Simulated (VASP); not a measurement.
Computed with PBE GGA, VASP's PBE PAW potentials (set 64) (plane waves; VASP).

VASP input:

### KPOINTS
```
Automatic mesh
0
Gamma
6 6 4
0 0 0
```

**POSCAR**
```
MoC
1
    3.9638470000     0.0000000000     0.0000000000
   -1.9819230000     3.4327920000     0.0000000000
    0.0000000000     0.0000000000     5.5246320000
Mo C
2 2
Direct
  0.0000000000   0.0000000000   0.0000000000
  0.0000000000   0.0000000000   0.5000000000
  0.3333330000   0.6666670000   0.2500000000
  0.6666670000   0.3333330000   0.7500000000
```

### INCAR
```
# general
SYSTEM =MoC
PREC   =Accurate
ENCUT  =520
LREAL  =.False.
LASPH  =.True.
NBANDS =19

# electronic loop
EDIFF  =1E-6
NELM   =100
ALGO   =Normal
LMAXMIX=4

# smearing
ISMEAR =0
SIGMA  =0.05

# functional
GGA    =PE

# ions
ISIF   =2

# output
LWAVE  =.False.
LCHARG =.False.
```

POTCAR, in this order: Mo_sv C (PBE.64 set). Program: vasp_std.

The run wrote:

File OUTCAR:
```
 ion  position               nearest neighbor table
   1  0.000  0.000  0.000-   3 2.67   4 2.67   3 2.67   4 2.67   4 2.67   3 2.67   2 2.76   2 2.76
  LATTYP: Found a hexagonal cell.
 ALAT       =     3.9638470000
 C/A-ratio  =     1.3937551071
 Subroutine PRICEL returns:
 Original cell was already a primitive cell.
 Subroutine GETGRP returns: Found 24 space group operations
The static configuration has the point symmetry D_3d.
 The point group associated with its full space group is D_6h.
The dynamic configuration has the point symmetry D_3d.
 Subroutine INISYM returns: Found 24 space group operations
 Subroutine IBZKPT returns following result:
 Found     21 irreducible k-points:

 Following reciprocal coordinates:
            Coordinates               Weight
  0.000000  0.000000  0.000000      1.000000
  0.166667  0.000000  0.000000      6.000000
  0.333333  0.000000  0.000000      6.000000
  0.500000  0.000000  0.000000      3.000000
  0.166667  0.166667  0.000000      6.000000
  0.333333  0.166667  0.000000     12.000000
  0.333333  0.333333  0.000000      2.000000
  0.000000  0.000000  0.250000      2.000000
  0.166667  0.000000  0.250000     12.000000
  0.333333  0.000000  0.250000     12.000000
  0.500000  0.000000  0.250000      6.000000
  0.166667  0.166667  0.250000     12.000000
  0.333333  0.166667  0.250000     24.000000
  0.333333  0.333333  0.250000      4.000000
  0.000000  0.000000  0.500000      1.000000
  0.166667  0.000000  0.500000      6.000000
  0.333333  0.000000  0.500000      6.000000
  0.500000  0.000000  0.500000      3.000000
  0.166667  0.166667  0.500000      6.000000
  0.333333  0.166667  0.500000     12.000000
  0.333333  0.333333  0.500000      2.000000
   k-points           NKPTS =     21   k-points in BZ     NKDIM =     21   number of bands    NBANDS=     19
   number of dos      NEDOS =    301   number of ions     NIONS =      4
   total plane-waves  NPLWV =  37800
   dimension x,y,z NGX =    30 NGY =   30 NGZ =   42
   dimension x,y,z NGXF=    60 NGYF=   60 NGZF=   84
   ions per type =               2   2
   PREC   = accura    normal or accurate (medium, high low for compatibility)
   ISTART =      0    job   : 0-new  1-cont  2-samecut
   ICHARG =      2    charge: 1-file 2-atom 10-const
   ISPIN  =      1    spin polarized calculation?
   LNONCOLLINEAR =      F non collinear calculations
   LSORBIT =      F    spin-orbit coupling
   INIWAV =      1    electr: 0-lowe 1-rand  2-diag
   ENCUT  =  520.0 eV  38.22 Ry    6.18 a.u.   7.37  7.37 10.27*2*pi/ulx,y,z
   NELM   =    100;   NELMIN=  2; NELMDL= -5     # of ELM steps
   EDIFF  = 0.1E-05   stopping-criterion for ELM
   LREAL  =      F    real-space projection
   NLSPLINE    = F    spline interpolate recip. space projectors
   LMAXMIX     =    4 max onsite mixed and CHGCAR
   VOSKOWN=      0    Vosko Wilk Nusair interpolation
   EDIFFG = 0.1E-04   stopping-criterion for IOM
   NSW    =      0    number of steps for IOM
   NBLOCK =      1;   KBLOCK =      1    inner block; outer block
   IBRION =     -1    ionic relax: 0-MD 1-quasi-New 2-CG
   NFREE  =      0    steps in history (QN), initial steepest desc. (CG)
   ISIF   =      2    stress and relaxation
   ISYM   =      2    0-nonsym 1-usesym 2-fastsym
   TEIN   =    0.0    initial temperature
   TEBEG  =    0.0;   TEEND  =   0.0 temperature during run
   SMASS  =  -3.00    Nose mass-parameter (am)
   PSTRESS=    0.0 pullay stress
   NELECT =      36.0000    total number of electrons
   EFERMI =   0.00;   METHOD = LEGACY
   ISMEAR =     0;   SIGMA  =   0.05  broadening in eV -4-tet -1-fermi 0-gaus
   IALGO  =     38    algorithm
   LDIAG  =      T    sub-space diagonalisation (order eigenvalues)
   IMIX   =      4    mixing-type and parameters
...
```

### OSZICAR
```
       N       E                     dE             d eps       ncg     rms          rms(c)
DAV:   1     0.308301236121E+03    0.30830E+03   -0.20917E+04   886   0.181E+03
DAV:   2    -0.152644212129E+02   -0.32357E+03   -0.32169E+03   907   0.477E+02
DAV:   3    -0.358237842619E+02   -0.20559E+02   -0.20253E+02  1177   0.845E+01
DAV:   4    -0.370556842068E+02   -0.12319E+01   -0.11492E+01  1012   0.137E+01
DAV:   5    -0.372420578318E+02   -0.18637E+00   -0.15308E+00  1080   0.309E+00    0.178E+01
DAV:   6    -0.364317078890E+02    0.81035E+00   -0.16841E+02   977   0.529E+01    0.156E+01
DAV:   7    -0.305764293449E+02    0.58553E+01   -0.41177E+01  1045   0.282E+01    0.274E+00
DAV:   8    -0.305693856955E+02    0.70436E-02   -0.12983E+00  1000   0.593E+00    0.133E+00
DAV:   9    -0.305625868185E+02    0.67989E-02   -0.22001E-01  1052   0.236E+00    0.634E-01
DAV:  10    -0.305669462730E+02   -0.43595E-02   -0.75063E-02  1125   0.129E+00    0.257E-01
DAV:  11    -0.305676737092E+02   -0.72744E-03   -0.27835E-02  1111   0.481E-01    0.711E-02
DAV:  12    -0.305684685659E+02   -0.79486E-03   -0.92038E-03  1125   0.198E-01    0.579E-02
DAV:  13    -0.305688164987E+02   -0.34793E-03   -0.44394E-03  1104   0.123E-01    0.778E-03
DAV:  14    -0.305690483600E+02   -0.23186E-03   -0.23299E-03   902   0.367E-02    0.238E-03
DAV:  15    -0.305691940614E+02   -0.14570E-03   -0.14563E-03   594   0.193E-02    0.187E-03
DAV:  16    -0.305699367422E+02   -0.74268E-03   -0.95053E-04   853   0.147E-02    0.163E-02
DAV:  17    -0.305715343255E+02   -0.15976E-02   -0.14588E-02   558   0.246E-02    0.159E-02
DAV:  18    -0.305723484535E+02   -0.81413E-03   -0.81431E-03   531   0.165E-02    0.166E-02
DAV:  19    -0.305727174347E+02   -0.36898E-03   -0.36915E-03   516   0.136E-02    0.169E-02
DAV:  20    -0.305728807789E+02   -0.16334E-03   -0.16337E-03   516   0.828E-03    0.173E-02
DAV:  21    -0.305729551135E+02   -0.74335E-04   -0.74443E-04   516   0.764E-03    0.167E-02
DAV:  22    -0.305729904000E+02   -0.35286E-04   -0.35770E-04   747   0.109E-02    0.139E-02
DAV:  23    -0.305730086060E+02   -0.18206E-04   -0.18261E-04   492   0.609E-03    0.148E-02
DAV:  24    -0.305730184165E+02   -0.98106E-05   -0.10164E-04   471   0.507E-03    0.130E-02
DAV:  25    -0.305730244827E+02   -0.60662E-05   -0.62567E-05   541   0.852E-03    0.113E-02
DAV:  26    -0.305730285162E+02   -0.40334E-05   -0.39886E-05   471   0.497E-03    0.109E-02
DAV:  27    -0.305730314820E+02   -0.29658E-05   -0.27617E-05   471   0.518E-03    0.111E-02
DAV:  28    -0.305730330624E+02   -0.15804E-05   -0.19772E-05   471   0.367E-03    0.103E-02
DAV:  29    -0.305730340557E+02   -0.99333E-06   -0.14788E-05   471   0.323E-03    0.926E-03
DAV:  30    -0.305730349269E+02   -0.87114E-06   -0.11446E-05   468   0.256E-03    0.855E-03
DAV:  31    -0.305730357191E+02   -0.79226E-06   -0.91549E-06   462   0.237E-03
   1 F= -.30573036E+02 E0= -.30566264E+02  d E =-.135427E-01
```

### OUTCAR
```
------------------------ aborting loop because EDIFF is reached ----------------------------------------
  FORCE on cell =-STRESS in cart. coord.  units (eV):
  Direction    XX          YY          ZZ          XY          YZ          ZX
  --------------------------------------------------------------------------------------
  Total      -23.1102919    -23.1102892    -16.3701821     -0.0000034      0.0000000      0.0000000
  in kB     -492.5476893   -492.5476323   -348.8963008     -0.0000717      0.0000000      0.0000000
  external PRESSURE =    -444.6638741 kB  Pullay stress =       0.0000000 kB
  volume of cell :       75.17
      direct lattice vectors                 reciprocal lattice vectors
     3.963847000  0.000000000  0.000000000     0.252280171  0.145653996  0.000000000
    -1.981923000  3.432792000  0.000000000     0.000000000  0.291308066  0.000000000
     0.000000000  0.000000000  5.524632000     0.000000000  0.000000000  0.181007531
 POSITION                                       TOTAL-FORCE (eV/Angst)
 -----------------------------------------------------------------------------------
      0.00000      0.00000      0.00000        -0.000000     -0.000000      0.000000
      0.00000      0.00000      2.76232        -0.000000     -0.000000      0.000000
     -0.00000      2.28853      1.38116        -0.000000      0.000000     -0.000000
      1.98193      1.14426      4.14347         0.000000      0.000000     -0.000000
 -----------------------------------------------------------------------------------
    total drift:                                0.000000      0.000000      0.000000
  FREE ENERGIE OF THE ION-ELECTRON SYSTEM (eV)
  ---------------------------------------------------
  free  energy   TOTEN  =       -30.5730357191 eV

  energy  without entropy=      -30.5594930676  energy(sigma->0) =      -30.56626439
```
(Selected blocks of OUTCAR.)

The structure was generated: MoC was put into the NiAs type (P6_3/mmc), which need not be its known phase. The cell was not relaxed at this level. The k-mesh is coarse (spacing up to 0.31 per Å, 2π included), so the numbers may not be converged in it. The run is one of a series of settings (NBANDS = 19 against the base run), some of them coarse on purpose. VASP warned that the highest band is occupied, so more bands are needed.
